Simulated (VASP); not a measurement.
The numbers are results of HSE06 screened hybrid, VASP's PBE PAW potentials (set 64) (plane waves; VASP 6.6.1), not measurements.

A VASP calculation is set up with these files.

### POSCAR
```
Zr32FO63
1
   10.3674804413     0.0000000000    -0.0163799211
    0.0000000000    10.5040182350     0.0000000000
   -1.7745291979     0.0000000000    10.5784995491
Zr O F
32 63 1
Direct
  0.3669481867   0.4713120962   0.3902995816
  0.1366371460   0.0217798347   0.1050437824
  0.1380450494   0.2280483262   0.3546701844
  0.3621678275   0.2698731469   0.1425392326
  0.3616080198   0.4791003009   0.8948020539
  0.1367538554   0.0221483986   0.6051405845
  0.1369436640   0.2283253792   0.8545985807
  0.3619287589   0.2717239749   0.6446846995
  0.3620354947   0.9779549528   0.3956419688
  0.1383038026   0.5209021514   0.1050216079
  0.1317591018   0.7328459701   0.3478253639
  0.3624344353   0.7717435227   0.1458028330
  0.3601488364   0.9806397963   0.8972154875
  0.1311189034   0.5173930398   0.6089884908
  0.1373405209   0.7285808110   0.8558887258
  0.3675444350   0.7785014544   0.6539264937
  0.8625983672   0.4794080637   0.3942275477
  0.6376520967   0.0219050421   0.1044984260
  0.6403498342   0.2267760822   0.3545933214
  0.8619142397   0.2721121296   0.1447249393
  0.8621345971   0.4780307339   0.8949713436
  0.6384032948   0.0225995976   0.6052332124
  0.6368275334   0.2290227921   0.8550843213
  0.8594651588   0.2703437713   0.6460511169
  0.8609793386   0.9790613657   0.3951944301
  0.6373157353   0.5212882016   0.1047812584
  0.6380696631   0.7286734215   0.3549932885
  0.8587533919   0.7724676526   0.1424900966
  0.8617645077   0.9789293944   0.8949827293
  0.6379814079   0.5220055501   0.6043534720
  0.6397382823   0.7273004255   0.8555605047
  0.8614954193   0.7723601949   0.6452394726
  0.0340168594   0.0834198688   0.4225069500
  0.4664596218   0.4147549586   0.0760134373
  0.4686051157   0.3330915125   0.3240663090
  0.0335264251   0.1659703774   0.1737254234
  0.2743746486   0.1277939397   0.0113816175
  0.2268275273   0.3740144859   0.4875693435
  0.2267867397   0.3763461457   0.2363724060
  0.2753492458   0.1206675392   0.2618110796
  0.0331850429   0.0847803157   0.9232303485
  0.4675962577   0.4139392587   0.5739680522
  0.4657975628   0.3364487159   0.8253307226
  0.0322112704   0.1651316963   0.6723130091
  0.2740671450   0.1277067347   0.5117038257
  0.2249266784   0.3711042685   0.9873749130
  0.2234848463   0.3778757154   0.7378475758
  0.2741582886   0.1225310718   0.7617213914
  0.0421754298   0.5850094862   0.4267168788
  0.4661455984   0.9148957323   0.0771705349
  0.4659433924   0.8344505789   0.3277133079
  0.0321710031   0.6666717125   0.1703903014
  0.2750409480   0.6283479702   0.0129883638
  0.2274270339   0.8631977292   0.4903705833
  0.2240713450   0.8787606852   0.2385694107
  0.2734273526   0.6204851540   0.2662174800
  0.0341625876   0.5835523990   0.9226027723
  0.4664618766   0.9181310843   0.5786225686
  0.4684744679   0.8380670072   0.8276324633
  0.0330262963   0.6652616994   0.6741502604
  0.2244503233   0.8713078135   0.9895909302
  0.2254596038   0.8805801797   0.7410683368
  0.2741300142   0.6220242582   0.7600118131
  0.5336275905   0.0846123290   0.4228212702
  0.9666636247   0.4154942783   0.0770090447
  0.9675118726   0.3361886093   0.3279782646
  0.5345264571   0.1647923737   0.1731539607
  0.7745236782   0.1289954194   0.0114513386
  0.7269073338   0.3714808816   0.4874236236
  0.7259821712   0.3790764990   0.2386522533
  0.7759500510   0.1215997900   0.2618430503
  0.5320890420   0.0862809696   0.9236961409
  0.9648784049   0.4168897023   0.5795804211
  0.9654319294   0.3342186343   0.8263970594
  0.5334495684   0.1661737198   0.6730298538
  0.7753743934   0.1280898249   0.5113309127
  0.7247075464   0.3718550737   0.9882723103
  0.7241353842   0.3791096708   0.7378170642
  0.7745465174   0.1223316383   0.7613235934
  0.5333114345   0.5845660465   0.4229028789
  0.9652404313   0.9159422651   0.0767085814
  0.9645847561   0.8357480948   0.3239698794
  0.5336514667   0.6647826734   0.1741177586
  0.7744003195   0.6284019887   0.0111101081
  0.7246549027   0.8716742373   0.4884632354
  0.7239581345   0.8788009984   0.2380292691
  0.7764583817   0.6218397702   0.2619024636
  0.5325375754   0.5864097127   0.9238601799
  0.9668890339   0.9142375863   0.5757385010
  0.9661430219   0.8350669339   0.8268913955
  0.5324972876   0.6649490162   0.6742749126
  0.7755203200   0.6286792438   0.5112660151
  0.7243796030   0.8712753749   0.9878057779
  0.7248140058   0.8790804938   0.7382144137
  0.7748299288   0.6216216924   0.7615563580
  0.2862863776   0.6248347880   0.5170405481
```

**KPOINTS**
```
Automatic mesh
0
Gamma
1 1 1
0 0 0
```

### INCAR
```
AEXX=0.25
ALGO=Normal
EDIFF=1E-5
ENCUT=400
GGA=PE
HFSCREEN=0.2
ISIF=0
ISMEAR=0
ISYM=0
LASPH=.True.
LCHARG=.False.
LHFCALC=.True.
LMAXMIX=4
LREAL=Auto
LWAVE=.False.
NELECT=768.0
NELM=50
NELMIN=4
PREC=Normal
PRECFOCK=Fast
SIGMA=0.05
SYSTEM=Zr32FO63
```

POTCAR, in this order: Zr_sv O F (PBE.64 set). Program: vasp_gam. Read from the step before: WAVECAR.

The run wrote:

File OSZICAR:
```
       N       E                     dE             d eps       ncg     rms          rms(c)
DAV:   1    -0.112064996089E+04   -0.11206E+04   -0.29234E+01   984   0.982E+00    0.148E+01
DAV:   2    -0.112036948338E+04    0.28048E+00   -0.17586E+00   944   0.283E+00    0.983E+00
DAV:   3    -0.112013723148E+04    0.23225E+00   -0.81775E-01  1064   0.160E+00    0.486E+00
DAV:   4    -0.112012681865E+04    0.10413E-01   -0.12356E-01  1128   0.527E-01    0.245E+00
DAV:   5    -0.112011444581E+04    0.12373E-01   -0.30333E-02  1036   0.263E-01    0.123E+00
DAV:   6    -0.112011262996E+04    0.18159E-02   -0.57924E-03  1008   0.114E-01    0.651E-01
DAV:   7    -0.112011196933E+04    0.66063E-03   -0.93524E-04  1276   0.538E-02    0.364E-01
DAV:   8    -0.112011183181E+04    0.13752E-03   -0.33667E-04  1068   0.328E-02    0.198E-01
DAV:   9    -0.112011181436E+04    0.17448E-04   -0.63886E-05   884   0.152E-02    0.110E-01
DAV:  10    -0.112011181962E+04   -0.52662E-05   -0.25004E-05   616   0.110E-02
   1 F= -.11201118E+04 E0= -.11201118E+04  d E =-.670667E-17
```

**OUTCAR**
```
------------------------ aborting loop because EDIFF is reached ----------------------------------------
  volume of cell :     1151.70
      direct lattice vectors                 reciprocal lattice vectors
    10.367480441  0.000000000 -0.016379921     0.096481021  0.000000000  0.016184563
     0.000000000 10.504018235  0.000000000     0.000000000  0.095201663  0.000000000
    -1.774529198  0.000000000 10.578499549     0.000149393  0.000000000  0.094556425
 POSITION                                       TOTAL-FORCE (eV/Angst)
 -----------------------------------------------------------------------------------
      3.11173      4.95067      4.12277         0.194266     -0.070410      0.090832
      1.23018      0.22878      1.10897        -0.160847     -0.008915     -0.111416
      0.80181      2.39542      3.74962        -0.164047     -0.017708     -0.144298
      3.50183      2.83475      1.50192         0.153038     -0.016487      0.113371
      2.16111      5.03248      9.45974         0.192358     -0.020125      0.135015
      0.34395      0.23265      6.39924        -0.178404      0.027923     -0.094995
     -0.09675      2.39833      9.03813        -0.153582      0.003713     -0.117703
      2.60828      2.85419      6.81387         0.183426     -0.009592      0.143607
      3.05132     10.27246      4.17937         0.192781      0.014809      0.088695
      1.24750      5.47157      1.10871        -0.188327     -0.015541     -0.140690
      0.74878      7.69783      3.67731        -0.209881      0.069745     -0.209527
      3.49880      8.10641      1.53644         0.191750      0.028402      0.102339
      2.14170     10.30066      9.48529         0.171635      0.035124      0.133093
      0.27870      5.43471      6.44004        -0.216034     -0.072684     -0.056204
     -0.09492      7.65303      9.05177        -0.189830      0.027078     -0.081566
      2.65010      8.17739      6.91154         0.190045      0.096375      0.155989
      8.24340      5.03571      4.15621         0.095148     -0.046590      0.084941
      6.42541      0.23009      1.09499        -0.181733      0.009766     -0.128713
      6.00958      2.38206      3.74058        -0.166943      0.004591     -0.129066
      8.67906      2.85827      1.51685         0.164689     -0.002931      0.105794
      7.35001      5.02124      9.45333         0.152220     -0.003055      0.113061
      5.54463      0.23739      6.39200        -0.175618      0.000877     -0.110955
      5.08492      2.40566      9.03508        -0.162536     -0.004465     -0.104473
      7.76405      2.83970      6.82017         0.164698      0.000122      0.121501
      8.22490     10.28408      4.16646         0.160524      0.000472      0.101530
      6.42142      5.47562      1.09799        -0.139598     -0.003190     -0.124377
      5.98523      7.65400      3.74484        -0.153192      0.012570     -0.135341
      8.65026      8.11401      1.49327         0.154423      0.008895      0.105615
      7.34615     10.28269      9.45346         0.169649      0.002887      0.119018
      5.54182      5.48316      6.38270        -0.136126     -0.050543     -0.095244
      5.11426      7.63958      9.04007        -0.132679      0.008203     -0.071385
      7.78654      8.11289      6.81155         0.148667      0.014461      0.125067
     -0.39708      0.87624      4.46893         0.044569     -0.014140      0.097384
      4.70112      4.35659      0.79647        -0.059233      0.019266     -0.087227
      4.28319      3.49880      3.42046        -0.083097      0.046035     -0.058810
      0.03930      1.74336      1.83721         0.045786      0.016745      0.091691
      2.82438      1.34235      0.11591        -0.109650      0.028464     -0.005521
      1.48642      3.92865      5.15404         0.109472     -0.008465     -0.002397
      1.93176      3.95315      2.49675         0.138457      0.048515      0.017672
      2.39009      1.26749      2.76506        -0.141483     -0.021300      0.000468
     -1.29425      0.89053      9.76585         0.046075     -0.011960      0.080604
      3.82927      4.34803      6.06406        -0.063133      0.046231     -0.103568
      3.36457      3.53406      8.72313        -0.058919     -0.011926     -0.084708
     -0.85909      1.73455      7.11154         0.062657      0.015100      0.089987
      1.93335      1.34143      5.40857        -0.134824      0.030259     -0.001392
      0.57980      3.89809     10.44126         0.132559     -0.016851     -0.002170
      1.00764      3.96921      7.80166         0.112796      0.041749     -0.010425
      1.49063      1.28707      8.05338        -0.123035     -0.013477     -0.001345
     -0.31997      6.14495      4.51333         0.085611      0.014081      0.097275
      4.69581      9.61008      0.80871        -0.058213      0.022512     -0.086920
      4.24912      8.76508      3.45908        -0.041380     -0.017583     -0.093717
      0.03117      7.00273      1.80195         0.063309      0.015671      0.140215
      2.82843      6.60018      0.13289        -0.128918      0.020997      0.003611
      1.48767      9.06704      5.18366         0.119802     -0.034412     -0.016260
      1.89971      9.23052      2.52004         0.100591     -0.012455      0.028834
      2.36234      6.51759      2.81170        -0.137686     -0.035275      0.026080
     -1.28301      6.12965      9.75919         0.055447     -0.004555      0.094209
      3.80925      9.64407      6.11332        -0.058105     -0.040874     -0.066009
      3.38824      8.80307      8.74744        -0.092067     -0.064439     -0.163158
     -0.85390      6.98792      7.13096         0.040167     -0.012294      0.066635
      0.57093      9.15223     10.46471         0.132036     -0.028497      0.007448
      1.02240      9.24963      7.83570         0.172442      0.011509     -0.015038
      1.49337      6.53375      8.03529        -0.116063     -0.018887     -0.022023
      4.78206      0.88877      4.46407         0.044856     -0.021331      0.093724
      9.88521      4.36436      0.79881        -0.039039      0.024431     -0.088518
      9.44865      3.53133      3.45367        -0.047298     -0.013347     -0.079476
      5.23443      1.73098      1.82295         0.046148      0.005590      0.072558
      8.00954      1.35497      0.10845        -0.125526      0.007741     -0.001776
      6.67125      3.90204      5.14430         0.113571     -0.019359      0.006764
      7.10311      3.98183      2.51269         0.132047      0.025666     -0.008326
      7.58000      1.27729      2.75720        -0.134380     -0.013115      0.006318
      3.87730      0.90630      9.76260         0.049172     -0.027915      0.094487
      8.97488      4.37902      6.11529         0.011209      0.026605     -0.098611
      8.54263      3.51064      8.72623        -0.041236     -0.005730     -0.082537
      4.33622      1.74549      7.11091         0.042056      0.003066      0.092509
      7.13131      1.34546      5.39641        -0.133631      0.018439      0.002325
      5.75967      3.90597     10.44257         0.145037     -0.012125     -0.004037
      6.19818      3.98217      7.79314         0.138819      0.009293     -0.012721
      6.67910      1.28497      8.04097        -0.119905     -0.008450     -0.016008
      4.77864      6.14029      4.46494         0.035086     -0.024869      0.097850
      9.87099      9.62107      0.79565        -0.048876      0.016108     -0.091288
      9.42542      8.77871      3.41132        -0.000516     -0.053467     -0.074289
      5.22364      6.98289      1.83316         0.030269      0.021330      0.090278
      8.00886      6.60075      0.10484        -0.129293      0.032751     -0.015966
      6.64605      9.15608      5.15534         0.135954     -0.015122      0.002733
      7.08323      9.23094      2.50613         0.126446      0.012620      0.004310
      7.58516      6.53182      2.75782        -0.123484     -0.027967      0.014908
      3.88166      6.15966      9.76433         0.039590     -0.039215      0.071815
      9.00254      9.60317      6.07461        -0.058980      0.034414     -0.080820
      8.54913      8.77156      8.73144        -0.033181     -0.035566     -0.088876
      4.32413      6.98464      7.12409         0.010746      0.056224      0.072431
      7.13294      6.60366      5.39572        -0.128061      0.012163     -0.000421
      5.75710      9.15189     10.43764         0.141488     -0.025726      0.022445
      6.20451      9.23388      7.79733         0.137332      0.018542     -0.011203
      6.68163      6.52953      8.04343        -0.134222     -0.011201     -0.009207
      2.05056      6.56328      5.46482        -0.108110     -0.003992      0.013685
 -----------------------------------------------------------------------------------
    total drift:                               -0.000195     -0.035935      0.025317
  FREE ENERGIE OF THE ION-ELECTRON SYSTEM (eV)
  ---------------------------------------------------
  free  energy   TOTEN  =     -1120.1118196235 eV

...
```
(Selected blocks of OUTCAR.)

The cell is charged, with a uniform compensating background. The supercell is sampled at Γ alone, which is coarse: total energies, pressure and levels can be off, energies of defects by several tenths of an eV.

The cell is a supercell of monoclinic ZrO2 (baddeleyite, P2_1/c) in which one oxygen is replaced by fluorine, charge +1. The cell's shape comes from a PBE relaxation. The run is not spin-polarised, so no state with unpaired spins was tried.
